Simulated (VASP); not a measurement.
All values below come from PW91 GGA, VASP's PBE PAW potentials (set 64) (plane waves; VASP 6.6.1).

Input for VASP

File KPOINTS:
```
kpoints
0
G
 1 1 1
0 0 0
```

### INCAR
```
# general
SYSTEM  = Zn atom
PREC    = Normal
ENCUT   = 520
LREAL   = F
LASPH   = T
ISYM    = 0

# electronic loop
EDIFF   = 1E-6
NELM    = 200
ALGO    = All
LMAXMIX = 4

# smearing
ISMEAR  = 0
SIGMA   = 0.01

# functional
GGA     = 91

# spin
ISPIN   = 2
MAGMOM  = 0
NUPDOWN = 0

# output
LWAVE   = F
LCHARG  = F
LORBIT  = 10
```

POSCAR:
```
Zn atom
1
   12.0000000000     0.0000000000     0.0000000000
    0.0000000000    12.5000000000     0.0000000000
    0.0000000000     0.0000000000    13.0000000000
Zn
1
Direct
  0.0000000000   0.0000000000   0.0000000000
```

POTCAR, in this order: Zn (PBE.64 set). Program: vasp_gam. Read from the step before: WAVECAR.

The resulting files:

**OUTCAR**
```
 ion  position               nearest neighbor table
   1  0.000  0.000  0.000-
 Subroutine IBZKPT returns following result:
 Found      1 irreducible k-points:

 Following reciprocal coordinates:
            Coordinates               Weight
  0.000000  0.000000  0.000000      1.000000
   k-points           NKPTS =      1   k-points in BZ     NKDIM =      1   number of bands    NBANDS=     10
   number of dos      NEDOS =    301   number of ions     NIONS =      1
   total plane-waves  NPLWV = 392000
   dimension x,y,z NGX =    70 NGY =   70 NGZ =   80
   dimension x,y,z NGXF=   140 NGYF=  140 NGZF=  160
   ions per type =               1
   PREC   = normal    normal or accurate (medium, high low for compatibility)
   ISTART =      1    job   : 0-new  1-cont  2-samecut
   ICHARG =      0    charge: 1-file 2-atom 10-const
   ISPIN  =      2    spin polarized calculation?
   LNONCOLLINEAR =      F non collinear calculations
   LSORBIT =      F    spin-orbit coupling
   INIWAV =      1    electr: 0-lowe 1-rand  2-diag
   ENCUT  =  520.0 eV  38.22 Ry    6.18 a.u.  22.31 23.24 24.17*2*pi/ulx,y,z
   NELM   =    200;   NELMIN=  2; NELMDL=  0     # of ELM steps
   EDIFF  = 0.1E-05   stopping-criterion for ELM
   LREAL  =      F    real-space projection
   NLSPLINE    = F    spline interpolate recip. space projectors
   LMAXMIX     =    4 max onsite mixed and CHGCAR
   VOSKOWN=      0    Vosko Wilk Nusair interpolation
   EDIFFG = 0.1E-04   stopping-criterion for IOM
   NSW    =      0    number of steps for IOM
   NBLOCK =      1;   KBLOCK =      1    inner block; outer block
   IBRION =     -1    ionic relax: 0-MD 1-quasi-New 2-CG
   NFREE  =      0    steps in history (QN), initial steepest desc. (CG)
   ISIF   =      2    stress and relaxation
   ISYM   =      0    0-nonsym 1-usesym 2-fastsym
   TEIN   =    0.0    initial temperature
   TEBEG  =    0.0;   TEEND  =   0.0 temperature during run
   SMASS  =  -3.00    Nose mass-parameter (am)
   PSTRESS=    0.0 pullay stress
   NELECT =      12.0000    total number of electrons
...
```

File OSZICAR:
```
       N       E                     dE             d eps       ncg     rms           ort
SDA:   1     0.343696976142E-02    0.34370E-02    0.00000E+00    10   0.290E-02   0.000E+00
CGA:   2     0.267326826179E-02   -0.76370E-03   -0.76406E-03    10   0.556E-03  -0.436E-05
CGA:   3     0.260164736892E-02   -0.71621E-04   -0.71310E-04    10   0.465E-04  -0.430E-05
CGA:   4     0.258654413665E-02   -0.15103E-04   -0.14953E-04    10   0.534E-05   0.119E-05
CGA:   5     0.258480087882E-02   -0.17433E-05   -0.16635E-05    10   0.519E-06   0.860E-06
SDA:   6     0.258463325372E-02   -0.16763E-06   -0.16102E-06    10   0.108E-06   0.140E-06
   1 F= 0.25846333E-02 E0= 0.25846333E-02  d E =-.561600E-27  mag=    -0.0000
```

### OUTCAR
```
------------------------ aborting loop because EDIFF is reached ----------------------------------------
  FORCE on cell =-STRESS in cart. coord.  units (eV):
  Direction    XX          YY          ZZ          XY          YZ          ZX
  --------------------------------------------------------------------------------------
  Total       -0.0063547      0.0001402     -0.0012422     -0.0000000      0.0000000      0.0000000
  in kB       -0.0052212      0.0001152     -0.0010206     -0.0000000      0.0000000      0.0000000
  external PRESSURE =      -0.0020422 kB  Pullay stress =       0.0000000 kB
  volume of cell :     1950.00
      direct lattice vectors                 reciprocal lattice vectors
    12.000000000  0.000000000  0.000000000     0.083333333  0.000000000  0.000000000
     0.000000000 12.500000000  0.000000000     0.000000000  0.080000000  0.000000000
     0.000000000  0.000000000 13.000000000     0.000000000  0.000000000  0.076923077
 POSITION                                       TOTAL-FORCE (eV/Angst)
 -----------------------------------------------------------------------------------
      0.00000      0.00000      0.00000         0.000000      0.000000     -0.000000
 -----------------------------------------------------------------------------------
    total drift:                                0.000000      0.000000     -0.000000
  FREE ENERGIE OF THE ION-ELECTRON SYSTEM (eV)
  ---------------------------------------------------
  free  energy   TOTEN  =         0.0025846333 eV

  energy  without entropy=        0.0025846333  energy(sigma->0) =        0.00258463

 total charge

# of ion       s       p       d       tot
------------------------------------------
    1        0.882   0.000   9.740  10.623

 magnetization (x)

# of ion       s       p       d       tot
------------------------------------------
    1        0.000  -0.000  -0.000   0.000
```
(Selected blocks of OUTCAR.)

File OUTCAR:
```
 val. band max:       -5.9835783339   @ k =   0.0000   0.0000   0.0000

 cond. band min:      -1.1110043316   @ k =   0.0000   0.0000   0.0000


 Fermi energy:        -5.8995728976

 spin component 1

 k-point     1 :       0.0000    0.0000    0.0000
  band No.  band energies     occupation
      1     -10.1726      1.00000
      2     -10.1726      1.00000
      3     -10.1726      1.00000
      4     -10.1725      1.00000
      5     -10.1725      1.00000
      6      -5.9836      1.00000
      7      -1.1110      0.00000
      8      -1.1075      0.00000
      9      -1.1041      0.00000
     10      -0.0913      0.00000

 Fermi energy:        -5.8995728976

 spin component 2

 k-point     1 :       0.0000    0.0000    0.0000
  band No.  band energies     occupation
      1     -10.1726      1.00000
      2     -10.1726      1.00000
      3     -10.1726      1.00000
      4     -10.1725      1.00000
      5     -10.1725      1.00000
      6      -5.9836      1.00000
      7      -1.1110      0.00000
      8      -1.1075      0.00000
      9      -1.1041      0.00000
     10      -0.0913      0.00000
```

The atom is in its closed-shell ground state, with 3d and 4s full and no moment.

The cell is a free atom in a box.
